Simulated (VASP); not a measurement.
Here is the system:

```
TaC
1.0
    0.00000     2.22381     2.22381
    2.22381     0.00000     2.22381
    2.22381     2.22381     0.00000
Ta C
1 1
Direct
  0.00000   0.00000   0.00000
  0.50000   0.50000   0.50000
```

Method: MS2 meta-GGA, VASP's PBE PAW potentials (set 64) (plane waves; VASP). Numerical set-up: 520 eV cut-off, 16×16×16 Γ-centred mesh, tetrahedra with Blöchl corrections, potentials Ta_pv C.

**Question.** Give the energies of bands 5 to 10 at the high-symmetry points, in eV from the Fermi level.

**Answer.** 
```json
[
 {"band": "5", "Γ": "-1.40", "X": "-4.83", "U": "-6.12", "L": "-9.03", "W": "-5.50"},
 {"band": "6", "Γ": "-1.40", "X": "-4.68", "U": "-5.11", "L": "-5.68", "W": "-5.19"},
 {"band": "7", "Γ": "-1.40", "X": "-1.88", "U": "-3.99", "L": "-5.68", "W": "-5.19"},
 {"band": "8", "Γ": "-0.53", "X": "-1.88", "U": "-0.66", "L": "2.73", "W": "1.63"},
 {"band": "9", "Γ": "-0.53", "X": "2.75", "U": "3.15", "L": "2.73", "W": "1.63"},
 {"band": "10", "Γ": "-0.53", "X": "4.09", "U": "4.04", "L": "3.75", "W": "4.10"}
]
```

It has no gap at this level: it comes out as a metal or semimetal.

The compound is TaC in the rock salt structure. It was relaxed first. The electron count is odd and the run is not spin-polarised, which forces a metal.
